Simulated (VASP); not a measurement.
# From one sheet to two: 1T-BiTeI monolayer, part 5 of 5

Aim: relax 1T-BiTeI monolayer, place its levels against the vacuum, then find how two sheets stack and bind.

VASP 6.6.1, plane waves and PAW; the level of theory is named at each step.

So far. Step 13 (A rigid stacking): Energy at zero smearing: -21.19572 eV.

### 14. Relaxing the bilayer

Level of this step: PBE with D3(BJ); plane waves and PAW (Bi, Te, I) (VASP).

The lowest stacking relaxes at the monolayer's lattice.

File INCAR:

```
SYSTEM = BiTeI
PREC = Normal
ENCUT = 350
EDIFF = 1E-06
NELM = 120
ISMEAR = 0
SIGMA = 0.03
LREAL = .FALSE.
ALGO = Fast
GGA = PE
IVDW = 12
NBANDS = 24
LORBIT = 11
LWAVE = .FALSE.
LCHARG = .FALSE.
KPAR = 4
IBRION = 2
NSW = 50
ISIF = 2
EDIFFG = -0.015
POTIM = 0.4
MAXMIX = 40
IDIPOL = 3
LDIPOL = .TRUE.
DIPOL = 0.5 0.5 0.498
```

File POSCAR:

```
BiTeI
1.0
    4.3368914681      0.0000000000      0.0000000000
   -2.1684457341      3.7558581848      0.0000000000
    0.0000000000      0.0000000000     27.7403050900
Bi Te I
2 2 2
Direct
    0.0000000000      0.0000000000      0.3690695900
    0.0000000000      0.0000000000      0.6185316100
    0.3333333300      0.6666666700      0.3064133600
    0.3333333300      0.6666666700      0.5558753800
    0.6666666700      0.3333333300      0.4441246200
    0.6666666700      0.3333333300      0.6935866400
```

File KPOINTS:

```
Automatic mesh
0
Gamma
9 9 1
0 0 0
```

PAW data sets: Bi, Te and I (PBE family, release 64).

The run is started by

```console
mpirun -np 4 vasp_std
```

Output:

```text
[... set-up lines as in an earlier step ...]
 entering main loop
       N       E                     dE             d eps       ncg     rms          rms(c)
[... 6 cycles as in an earlier step ...]
RMM:   7    -0.192710659694E+02   -0.32133E-01   -0.31681E-01   577   0.201E+00    0.118E+00
RMM:   8    -0.192496524784E+02    0.21413E-01   -0.83433E-02   576   0.106E+00    0.548E-01
RMM:   9    -0.192335330322E+02    0.16119E-01   -0.12665E-02   589   0.517E-01    0.246E-01
RMM:  10    -0.192338193092E+02   -0.28628E-03   -0.21609E-03   629   0.224E-01    0.100E-01
RMM:  11    -0.192336590024E+02    0.16031E-03   -0.36020E-04   609   0.996E-02    0.339E-02
RMM:  12    -0.192336591887E+02   -0.18634E-06   -0.10938E-04   624   0.525E-02    0.241E-02
RMM:  13    -0.192336661622E+02   -0.69735E-05   -0.25885E-05   604   0.264E-02    0.959E-03
RMM:  14    -0.192336716954E+02   -0.55332E-05   -0.84767E-06   544   0.144E-02    0.462E-03
RMM:  15    -0.192336805673E+02   -0.88718E-05   -0.22081E-06   387   0.727E-03    0.409E-03
RMM:  16    -0.192336919442E+02   -0.11377E-04   -0.11036E-06   369   0.486E-03    0.155E-03
RMM:  17    -0.192336958163E+02   -0.38721E-05   -0.32283E-07   359   0.295E-03    0.106E-03
RMM:  18    -0.192337087635E+02   -0.12947E-04   -0.13722E-06   362   0.331E-03    0.166E-03
RMM:  19    -0.192337103293E+02   -0.15658E-05   -0.13482E-07   283   0.169E-03    0.133E-03
RMM:  20    -0.192337126841E+02   -0.23548E-05   -0.55052E-08   203   0.144E-03    0.545E-04
RMM:  21    -0.192337134030E+02   -0.71886E-06   -0.28921E-08   168   0.129E-03
   1 F= -.21203585E+02 E0= -.21203585E+02  d E =-.212036E+02
 curvature:   0.00 expect dE= 0.000E+00 dE for cont linesearch  0.000E+00
 trial: gam= 0.00000 g(F)=  0.355E-04 g(S)=  0.000E+00 ort = 0.000E+00 (trialstep = 0.100E+01)
 search vector abs. value=  0.355E-04
 bond charge predicted
       N       E                     dE             d eps       ncg     rms          rms(c)
DAV:   1    -0.192336475149E+02    0.65169E-04   -0.54258E-04   648   0.988E-02    0.111E-02
RMM:   2    -0.192336457584E+02    0.17566E-05   -0.26599E-05   562   0.231E-02    0.841E-03
RMM:   3    -0.192336486104E+02   -0.28520E-05   -0.37654E-06   456   0.954E-03    0.367E-03
RMM:   4    -0.192336462801E+02    0.23303E-05   -0.91338E-07   356   0.474E-03    0.219E-03
RMM:   5    -0.192336491219E+02   -0.28418E-05   -0.26976E-07   317   0.267E-03    0.803E-04
RMM:   6    -0.192336492405E+02   -0.11856E-06   -0.51160E-08   192   0.154E-03
   2 F= -.21203613E+02 E0= -.21203613E+02  d E =-.287380E-04
 trial-energy change:   -0.000029  1 .order   -0.000027   -0.000036   -0.000018
 step:   2.0365(harm=  2.0365)  dis= 0.00186  next Energy=   -21.203621 (dE=-0.362E-04)
 reached required accuracy - stopping structural energy minimisation
```

Elapsed: 18 s, on 4 MPI ranks of AMD EPYC 7R43, shared host; peak memory 1 GiB.

Parts of OUTCAR (step 14):

```text
   NELECT =      36.0000    total number of electrons

 Edisp (eV)   -1.96987

 dipolmoment           0.000000      0.000000      0.068465 electrons x Angstroem

 E-fermi :  -0.5570

 k-point     1 :       0.0000    0.0000    0.0000
  band No.  band energies     occupation
    ...
     14      -1.5693      2.00000
     15      -1.5693      2.00000
     16      -1.1620      2.00000
     17      -1.1620      2.00000
     18      -0.9031      2.00000
     19       0.5333      0.00000
     20       0.9091      0.00000
     21       1.0926      0.00000
     22       1.0926      0.00000
     23       1.5009      0.00000
    ...

 Edisp (eV)   -1.96996

  Total      -0.00867    -0.00867    -0.14626     0.00000     0.00000     0.00000
  in kB      -0.03073    -0.03073    -0.51860     0.00000     0.00000     0.00000
  external pressure =       -0.19 kB  Pullay stress =        0.00 kB

 POSITION                                       TOTAL-FORCE (eV/Angst)
 -----------------------------------------------------------------------------------
      2.16845      3.75586     10.23750        -0.000000     -0.000000     -0.003509
      2.16845      3.75586     17.15790        -0.000000     -0.000000     -0.006018
     -0.00000      2.50391      8.50092         0.000000     -0.000000      0.014321
     -0.00000      2.50391     15.42018         0.000000      0.000000     -0.001565
      2.16845      1.25195     12.32030        -0.000000      0.000000      0.001124
      2.16845      1.25195     19.24018         0.000000     -0.000000     -0.004352
 -----------------------------------------------------------------------------------
    total drift:                               -0.000010      0.000006     -0.000390

  FREE ENERGIE OF THE ION-ELECTRON SYSTEM (eV)
  ---------------------------------------------------
  free  energy   TOTEN  =       -21.2036134510 eV

  energy  without entropy=      -21.2036134510  energy(sigma->0) =      -21.20361345

 vacuum level on the upper side and lower side of the slab         5.092         4.366

[... 9 parts as in an earlier step ...]

[... 9 further parts left out ...]
```

Hardly anything moved in the relaxation; the energy changed by under 0.2 meV an atom.

Numbers from this step:

- electronic cycles: 27
- Fermi energy: -0.557 eV
- dipole moment: 0, 0, 0.06846 e·Å
- gap on the k-mesh: 1.256 eV
- least direct gap on the k-mesh: 1.436 eV

The run ended after 2 ionic steps, 0.000 eV below its first step, once the forces on the free atoms met EDIFFG = -0.015.

### 15. Levels and bands of the bilayer

The same static run as for one sheet shows what the neighbour does to the levels.

INCAR, as its differences from that of step 14:

```diff
@@ -16,8 +16,2 @@
 KPAR = 4
-IBRION = 2
-NSW = 50
-ISIF = 2
-EDIFFG = -0.015
-POTIM = 0.4
-MAXMIX = 40
 IDIPOL = 3
@@ -25 +19,4 @@
 DIPOL = 0.5 0.5 0.498
+LVHAR = .TRUE.
+LVACPOTAV = .TRUE.
+NEDOS = 1500
```

File POSCAR:

```
BiTeI
1.0
    4.3368914681      0.0000000000      0.0000000000
   -2.1684457341      3.7558581848      0.0000000000
    0.0000000000      0.0000000000     27.7403050900
Bi Te I
2 2 2
Direct
    0.0000000000      0.0000000000      0.3690478407
    0.0000000000      0.0000000000      0.6185186834
    0.3333333300      0.6666666700      0.3064463699
    0.3333333300      0.6666666700      0.5558762522
    0.6666666700      0.3333333300      0.4441300719
    0.6666666700      0.3333333300      0.6935819819
```

KPOINTS is that of step 14.

File KPOINTS_OPT:

```
Line mode
14
Line-mode
Reciprocal
  0.00000000   0.00000000   0.00000000 GAMMA
  0.50000000   0.00000000   0.00000000 M

  0.50000000   0.00000000   0.00000000 M
  0.33333333   0.33333333   0.00000000 K

  0.33333333   0.33333333   0.00000000 K
  0.00000000   0.00000000   0.00000000 GAMMA
```

The run is started by

```console
mpirun -np 4 vasp_std
```

Output:

```text
[... set-up lines as in an earlier step ...]
 entering main loop
       N       E                     dE             d eps       ncg     rms          rms(c)
DAV:   1     0.215879729190E+03    0.21588E+03   -0.93840E+03   576   0.799E+02
DAV:   2     0.653439497531E+01   -0.20935E+03   -0.20432E+03   912   0.160E+02
DAV:   3    -0.185995592719E+02   -0.25134E+02   -0.25014E+02   744   0.626E+01
DAV:   4    -0.196384852801E+02   -0.10389E+01   -0.10373E+01   752   0.146E+01
DAV:   5    -0.196578405226E+02   -0.19355E-01   -0.19353E-01   800   0.259E+00    0.779E+00
RMM:   6    -0.192388023482E+02    0.41904E+00   -0.66086E-01   576   0.262E+00    0.506E+00
RMM:   7    -0.192705901226E+02   -0.31788E-01   -0.31744E-01   612   0.202E+00    0.118E+00
RMM:   8    -0.192495140745E+02    0.21076E-01   -0.83496E-02   581   0.107E+00    0.547E-01
RMM:   9    -0.192334691157E+02    0.16045E-01   -0.12634E-02   597   0.517E-01    0.246E-01
RMM:  10    -0.192337584928E+02   -0.28938E-03   -0.21718E-03   702   0.224E-01    0.100E-01
RMM:  11    -0.192335931045E+02    0.16539E-03   -0.36089E-04   682   0.997E-02    0.335E-02
RMM:  12    -0.192335938788E+02   -0.77424E-06   -0.10905E-04   705   0.525E-02    0.241E-02
RMM:  13    -0.192336007825E+02   -0.69038E-05   -0.25431E-05   695   0.264E-02    0.954E-03
RMM:  14    -0.192336062036E+02   -0.54211E-05   -0.87157E-06   638   0.146E-02    0.467E-03
RMM:  15    -0.192336144706E+02   -0.82670E-05   -0.21055E-06   468   0.719E-03    0.409E-03
RMM:  16    -0.192336261316E+02   -0.11661E-04   -0.11033E-06   424   0.485E-03    0.161E-03
RMM:  17    -0.192336309063E+02   -0.47747E-05   -0.34465E-07   324   0.295E-03    0.892E-04
RMM:  18    -0.192336434989E+02   -0.12593E-04   -0.13731E-06   433   0.327E-03    0.168E-03
RMM:  19    -0.192336448391E+02   -0.13401E-05   -0.11702E-07   227   0.165E-03    0.129E-03
RMM:  20    -0.192336473072E+02   -0.24681E-05   -0.82477E-08   203   0.151E-03    0.805E-04
RMM:  21    -0.192336477562E+02   -0.44908E-06   -0.86172E-09    82   0.120E-03
 [... a notice as in an earlier step ...]

   1 F= -.21203612E+02 E0= -.21203612E+02  d E =-.301990E-11
 Start KPOINTS_OPT (optional k-point list driver)
k-point batch [1-12\42]
       N       E                     dE             ncg
DAV:   1     0.508030057277E+03   -0.29967E+04      576
DAV:   2    -0.201934883082E+04   -0.25274E+04      928
DAV:   3    -0.233575346240E+04   -0.31640E+03      744
DAV:   4    -0.234875586374E+04   -0.13002E+02      768
DAV:   5    -0.234902352139E+04   -0.26766E+00      840
DAV:   6    -0.234903135386E+04   -0.78325E-02      816
DAV:   7    -0.234903158851E+04   -0.23464E-03      864
DAV:   8    -0.234903159335E+04   -0.48429E-05      656
DAV:   9    -0.234903159352E+04   -0.16624E-06      488
[...]
k-point batch [37-42\42]
       N       E                     dE             ncg
DAV:   1     0.407626904026E+04   -0.26737E+03      288
DAV:   2     0.279994717169E+04   -0.12763E+04      472
DAV:   3     0.263721316107E+04   -0.16273E+03      376
DAV:   4     0.263061887886E+04   -0.65943E+01      360
DAV:   5     0.263046874172E+04   -0.15014E+00      408
DAV:   6     0.263046510143E+04   -0.36403E-02      376
DAV:   7     0.263046496649E+04   -0.13494E-03      432
DAV:   8     0.263046496219E+04   -0.42956E-05      328
DAV:   9     0.263046496191E+04   -0.27723E-06      216
```

Elapsed: 30 s, on 4 MPI ranks; peak memory 1.1 GiB.

OUTCAR, selected parts (step 15):

```text
   NELECT =      36.0000    total number of electrons

 dipolmoment           0.000000      0.000000      0.068399 electrons x Angstroem

 E-fermi :  -0.5886

 k-point     1 :       0.0000    0.0000    0.0000
  band No.  band energies     occupation
    ...
     14      -1.5694      2.00000
     15      -1.5694      2.00000
     16      -1.1620      2.00000
     17      -1.1620      2.00000
     18      -0.9031      2.00000
     19       0.5333      0.00000
     20       0.9091      0.00000
     21       1.0926      0.00000
     22       1.0926      0.00000
     23       1.5009      0.00000
    ...

 Edisp (eV)   -1.96996

  Total      -0.00808    -0.00808    -0.14571     0.00000     0.00000     0.00000
  in kB      -0.02866    -0.02866    -0.51664     0.00000     0.00000     0.00000
  external pressure =       -0.19 kB  Pullay stress =        0.00 kB

 POSITION                                       TOTAL-FORCE (eV/Angst)
 -----------------------------------------------------------------------------------
      0.00000      0.00000     10.23750         0.000000      0.000000     -0.003700
      0.00000      0.00000     17.15790         0.000000      0.000000     -0.006134
     -0.00000      2.50391      8.50092        -0.000000      0.000000      0.014313
     -0.00000      2.50391     15.42018         0.000000     -0.000000     -0.001705
      2.16845      1.25195     12.32030        -0.000000      0.000000      0.001371
      2.16845      1.25195     19.24018        -0.000000      0.000000     -0.004146
 -----------------------------------------------------------------------------------
    total drift:                               -0.000010      0.000006     -0.000165

  FREE ENERGIE OF THE ION-ELECTRON SYSTEM (eV)
  ---------------------------------------------------
  free  energy   TOTEN  =       -21.2036119670 eV

  energy  without entropy=      -21.2036119670  energy(sigma->0) =      -21.20361197

 vacuum level on the upper side and lower side of the slab         5.145         4.385

[... 12 parts as in an earlier step ...]

[... 5 further parts left out ...]
```

Numbers from this step:

* electronic cycles: 21
* Fermi energy: -0.5886 eV
* least gap on mesh and path: 1.237 eV
* least direct gap on mesh and path: 1.407 eV
* dipole moment: 0, 0, 0.06840 e·Å
* vacuum levels: 5.145, 4.385 eV
* ionisation potentials of the upper and lower face: 5.849, 5.089 eV
* electron affinities of the upper and lower face: 4.612, 3.852 eV

The electronic bands at the labelled points (eV, zero at the valence-band top; v1 is the highest filled band, c1 the lowest empty one):

```
          point     v4     v3     v2     v1    c1    c2    c3    c4
              Γ  -0.87  -0.46  -0.46  -0.20  1.24  1.61  1.80  1.80
0.46 of the way  -0.97  -0.81  -0.57  -0.27  1.64  2.26  2.35  2.65
              M  -1.29  -1.27  -0.79  -0.73  1.79  2.38  2.51  2.62
0.54 of the way  -1.33  -1.17  -0.90  -0.56  2.27  2.46  2.69  3.04
              K  -1.21  -1.20  -1.05  -0.59  2.15  2.68  3.01  3.08
0.54 of the way  -1.13  -0.78  -0.59  -0.16  1.93  2.21  2.55  2.63
              Γ  -0.87  -0.46  -0.46  -0.20  1.24  1.61  1.80  1.80
```

Of the projections kept (Bi, Te, I), the largest for each band there; the rest of the weight can lie on other orbitals:

```
point       v4       v3       v2       v1       c1       c2       c3       c4
    Γ  Te 0.53  Te 0.51  Te 0.51  Te 0.53  Bi 0.65  Bi 0.63  Bi 0.68  Bi 0.68
    M   I 0.56   I 0.52   I 0.58  Te 0.45  Bi 0.62  Bi 0.55  Bi 0.57  Bi 0.60
    K   I 0.44   I 0.64  Te 0.44   I 0.46  Bi 0.57  Bi 0.56  Bi 0.51  Bi 0.63
    Γ  Te 0.53  Te 0.51  Te 0.51  Te 0.53  Bi 0.65  Bi 0.63  Bi 0.68  Bi 0.68
```

The planar average of the electrostatic potential oscillates, so the rows of the table below give means over windows of 2.17 Å about each position, cut where the curve ends. Its maxima inside the range that stand out by 2 % of the span (Å: eV): 9.4: -4.54, 11.4: -0.511, 13.9: 4.27, 16.3: -4.16, 18.2: -0.0926, 27.2: 5.73. Its minima: 8.6: -10.9, 10.2: -9.15, 12.4: -10.4, 15.5: -10.5, 17.1: -8.76, 19.2: -10.0.

Zero at the Fermi level. The planar average of the electrostatic potential by height; means over each step:

```
height (Å)  planar average of the electrostatic potential (eV)
      1.08                                                4.99
      3.25                                                4.97
      5.42                                                4.95
      7.59                                               -1.36
      9.77                                               -7.23
     11.93                                               -5.47
     14.11                                               0.894
     16.27                                               -7.55
     18.45                                               -5.32
     20.62                                                2.75
     22.79                                                5.73
     24.95                                                5.73
     27.12                                                5.70
```

Density of states in the PAW spheres, an atom over height of the layer and energy from the Fermi level.

Ten even steps from '_' (0.00 states/eV) to '@' (1.28 states/eV), each cell a mean:
```
____________
______..____
..__..==..--
==..==%%--@@
##::%%##::@@
**::##--::**
**--%%::::**
::::==::==++
::==++--++++
::==++::==--
::==++::--::
..----..--::
..--::______
____________
____________
____________
____________
____________
____________
____________
____________
____________
```
Columns: height of the layer (Å) from 8.5 to 19.2 (not evenly spaced); rows upwards: energy from the Fermi level (eV) from -7.9 to 0.5.

The map of layer states is cut here 0.5 eV above the Fermi level, so it leaves out the states above that.

The vacuum level lies 5.85 eV above the highest filled level at the upper face; the two faces differ by 0.76 eV, the step that the slab's dipole of 0.068 e·Å makes.

VASP counts the dipole in electrons times Å, so a positive number points the physical dipole along −c.

The program found no field-free point at its default tolerance, but its printed level agrees with the flat part of the planar average.

### 16. Derived quantities

This step: monolayer and bilayer, PBE + D3(BJ); plane waves and PAW (VASP 6.6.1).

This step runs nothing: it gathers the runs above.

Numbers from this step:

* polarisability per area of the slab or monolayer: 0.4852 Å
* gap with spin orbit: 0.7913 eV
* binding energy: -17.45 meV/Å²
* interlayer gap: 3.100 Å
* bilayer gap: 1.237 eV
* bilayer level below vacuum: 5.849 eV
* lattice a: 4.337 Å
* lattice b: 4.337 Å
* thickness: 3.820 Å
* monolayer gap: 1.623 eV
* ionisation potential at the upper face: 5.911 eV

VASP counts both for electrons: a positive EFIELD is a field along -c, and a positive dipole, in electrons times A, points along -c. Field, by row:

```
EFIELD (eV/Å)  dipole along z of the monolayer (e Å)  energy change of the monolayer (eV)
         -0.1                               -0.02272                              4.65e-4
            0                                0.03207                                    0
          0.1                                0.08705                             -0.00596
```

Rigid sheets, 3.1 Å apart. Stackings, by row:

```
                              stacking  energy above the lowest (meV/Å²)
     same orientation, shift 0.00 0.00                                 0
turned by 180 degrees, shift 0.33 0.67                            0.2015
turned by 180 degrees, shift 0.67 0.33                            0.4802
     same orientation, shift 0.67 0.33                            0.9375
     same orientation, shift 0.33 0.67                              26.5
turned by 180 degrees, shift 0.00 0.00                             26.97
```

The polarisability is the slope of the dipole against the field, as a volume for each unit of area.

### 17. Outcome

```yaml
lattice_a: 4.34 Å
monolayer_gap: 1.62 eV
gap_with_spin_orbit: 0.791 eV
binding_energy: -17.4 meV/Å²
bilayer_gap: 1.24 eV
polarisability_per_area_of_the_slab_or_monolayer: 0.485 Å
```

In words: The monolayer relaxes to a = 4.337 Å and has a gap of 1.62 eV (0.79 eV with spin-orbit coupling). The ionisation potential is 5.91 eV at the upper face and 5.55 eV at the lower. Of 6 rigid stackings the lowest has the upper sheet in the same orientation and shifted by (0.00, 0.00) in cell vectors, and the highest lies 27.0 meV/Å² above it. The relaxation met its force threshold with the sheets still at the typed distance, 3.10 Å, so that is no equilibrium value; there they bind by 17.4 meV/Å². The next stacking lies close, and only the lowest was relaxed, so the order could change. The second sheet narrows the gap, to 1.24 eV. All runs are without spin polarisation. Both sheets point the same way up; pairs with like faces together were not tried. The bilayer keeps the monolayer's lattice, and only high-symmetry stackings were tried. Levels against the vacuum, binding and the bilayer's gap are without spin-orbit coupling. In so heavy a sheet spin-orbit coupling can invert the bands, so a like gap need not mean like states.

[Lines on the potential files, build, host, timing and source positions are cut from VASP's logs without a mark.]

[Logs are printed without paths, hosts, clocks, repeated set-up lines and the standing remarks that a program may print on its own settings, such as how far it seeks lower states.]

[Hosts, paths, dates, database ids (printed as entryN), source tags and the programs' standing remarks are cut or masked in the printed files.]

[Runs that stopped without an error message from VASP are left out.]

[In band tables of VASP the shares of atoms and orbitals are scaled to a sum of 1 inside the atoms' spheres.]
